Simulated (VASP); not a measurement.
## VASP 6.6.1 run: TlPbCl3

INCAR

```
LWAVE = .FALSE.
SIGMA = 0.02
ENCUT = 520
LREAL = .FALSE.
NELM = 120
METAGGA = MS2
EDIFF = 1E-7
ISIF = 2
ISMEAR = -1
LASPH = .TRUE.
NBANDS = 32
LCHARG = .FALSE.
IBRION = -1
PREC = Accurate
NSW = 0
```

KPOINTS

```
KPOINTS created by Atomic Simulation Environment
0
Gamma
4 4 4
0 0 0
```

POSCAR

```
Tl Pb Cl
 1.0000000000000000
     5.5975296679000000    0.0000000000000000    0.0000000000000000
     0.0000000000000000    5.5975296679000000    0.0000000000000000
     0.0000000000000000    0.0000000000000000    5.6382060962000002
 Tl  Pb  Cl
   1   1   3
Cartesian
  0.0000000000000000  0.0000000000000000  0.0000000000000000
  2.7987648339500000  2.7987648339500000  2.8191030481000001
  2.7987648339500000  2.7987648339500000  0.0000000000000000
  2.7987648339500000  0.0000000000000000  2.8191030481000001
  0.0000000000000000  2.7987648339500000  2.8191030481000001
```

The recommended PBE PAW datasets give the neutral cell 48 valence electrons.

Command

```
mpirun -np 1 vasp_std
```

OSZICAR

```
N       E                     dE             d eps       ncg     rms          rms(c)
DAV:   1     0.422764057664E+03    0.42276E+03   -0.20526E+04  1152   0.131E+03
DAV:   2     0.316795353526E+02   -0.39108E+03   -0.36280E+03  1264   0.330E+02
DAV:   3    -0.177160836891E+02   -0.49396E+02   -0.47862E+02  1536   0.121E+02
DAV:   4    -0.192470925490E+02   -0.15310E+01   -0.15282E+01  1368   0.237E+01
DAV:   5    -0.193055680808E+02   -0.58476E-01   -0.58472E-01  1712   0.502E+00    0.800E+00
DAV:   6     0.849872462701E+01    0.27804E+02   -0.42241E+01  1416   0.786E+01    0.613E+00
DAV:   7     0.842391595581E+01   -0.74809E-01   -0.11362E+00  1320   0.918E+00    0.406E+00
DAV:   8     0.849253089199E+01    0.68615E-01   -0.30467E-01  1624   0.561E+00    0.146E+00
DAV:   9     0.848183893466E+01   -0.10692E-01   -0.74629E-02  1400   0.234E+00    0.410E-01
DAV:  10     0.848114063857E+01   -0.69830E-03   -0.15397E-02  1472   0.103E+00    0.157E-01
DAV:  11     0.848064507480E+01   -0.49556E-03   -0.13027E-03  1488   0.284E-01    0.654E-02
DAV:  12     0.848058889943E+01   -0.56175E-04   -0.15090E-04  1576   0.605E-02    0.153E-02
DAV:  13     0.848058471451E+01   -0.41849E-05   -0.69610E-06  1584   0.145E-02    0.477E-03
DAV:  14     0.848058266254E+01   -0.20520E-05   -0.74128E-07  1440   0.543E-03    0.163E-03
DAV:  15     0.848058052593E+01   -0.21366E-05   -0.39100E-07  1416   0.524E-03    0.576E-04
DAV:  16     0.848058095806E+01    0.43213E-06   -0.27676E-08   960   0.189E-03    0.256E-04
DAV:  17     0.848058126937E+01    0.31131E-06   -0.60929E-09   960   0.637E-04    0.956E-05
DAV:  18     0.848058133742E+01    0.68054E-07   -0.12009E-09   928   0.334E-04
   1 F= 0.84805813E+01 E0= 0.84805813E+01  d E =-.104582E-11
```

From OUTCAR

```
k-points           NKPTS =     18   k-points in BZ     NKDIM =     18   number of bands    NBANDS=     32

   NELECT =      48.0000    total number of electrons

   dimension x,y,z NGX =    42 NGY =   42 NGZ =   42
   dimension x,y,z NGXF=    84 NGYF=   84 NGZF=   84

  energy-cutoff  :      520.00
  volume of cell :      176.66
      direct lattice vectors                 reciprocal lattice vectors
     5.597529668  0.000000000  0.000000000     0.178650237  0.000000000  0.000000000
     0.000000000  5.597529668  0.000000000     0.000000000  0.178650237  0.000000000
     0.000000000  0.000000000  5.638206096     0.000000000  0.000000000  0.177361378

 k-points in reciprocal lattice and weights: KPOINTS created by Atomic Simulation Env
   0.00000000  0.00000000  0.00000000       0.016
   0.25000000  0.00000000  0.00000000       0.062
   0.50000000  0.00000000  0.00000000       0.031
   0.25000000  0.25000000  0.00000000       0.062
   0.50000000  0.25000000  0.00000000       0.062
   0.50000000  0.50000000  0.00000000       0.016
   0.00000000  0.00000000  0.25000000       0.031
   0.25000000  0.00000000  0.25000000       0.125
   ...

 E-fermi :   2.4493

 k-point     1 :       0.0000    0.0000    0.0000
  band No.  band energies     occupation
      1     -15.1286      2.00000
      2     -15.1080      2.00000
      3     -14.7225      2.00000
      4     -14.7225      2.00000
      5     -14.7203      2.00000
      6     -14.1470      2.00000
      7     -13.2036      2.00000
      8     -13.1939      2.00000
      9      -9.9694      2.00000
     10      -9.9693      2.00000
     11      -9.9674      2.00000
     12      -9.9674      2.00000
     13      -9.9668      2.00000
     14      -4.5641      2.00000
     15      -3.5502      2.00000
     16      -2.9260      2.00000
     17      -2.9260      2.00000
     18      -2.8820      2.00000
     19      -0.9019      2.00000
     20      -0.9019      2.00000
     21      -0.8996      2.00000
     22      -0.8820      2.00000
     23      -0.8706      2.00000
     24      -0.8706      2.00000
     25       5.1844      0.00000
     26       5.2048      0.00000
     27       5.2048      0.00000
     28       7.9554      0.00000
     29       7.9649      0.00000
     30       8.2411      0.00000
     31       8.2835      0.00000
     32       8.4120      0.00000

 ...

  Total        0.2158714      0.2158714     -0.2051249      0.0000000      0.0000000      0.0000000
  in kB        1.9578164      1.9578164     -1.8603520      0.0000000      0.0000000      0.0000000
  external PRESSURE =       0.6850936 kB  Pullay stress =       0.0000000 kB

 POSITION                                       TOTAL-FORCE (eV/Angst)
 -----------------------------------------------------------------------------------
      0.00000      0.00000      0.00000         0.000000      0.000000      0.000000
      2.79876      2.79876      2.81910         0.000000      0.000000      0.000000
      2.79876      2.79876      0.00000         0.000000      0.000000      0.000000
      2.79876      0.00000      2.81910         0.000000      0.000000      0.000000
      0.00000      2.79876      2.81910         0.000000      0.000000      0.000000
 -----------------------------------------------------------------------------------
    total drift:                                0.000000     -0.000000     -0.000000

  FREE ENERGIE OF THE ION-ELECTRON SYSTEM (eV)
  ---------------------------------------------------
  free  energy   TOTEN  =         8.4805813374 eV

  energy  without entropy=        8.4805813374  energy(sigma->0) =        8.48058134
```

It converged. Results: gap between bands v and c on the k mesh 1.75 eV; least direct gap on the k mesh 2.13 eV; pressure 0.1 GPa. Band v is the last that the valence electrons fill when counted band by band, and c is the next.

On sound settings PBE gives a gap of 1.69 eV on its mesh and a pressure of 1.0 GPa for the intended cell.

The run took about 4.1 min on one core of a shared host (Intel Xeon Platinum 8488C) and held 0.34 GiB at most.
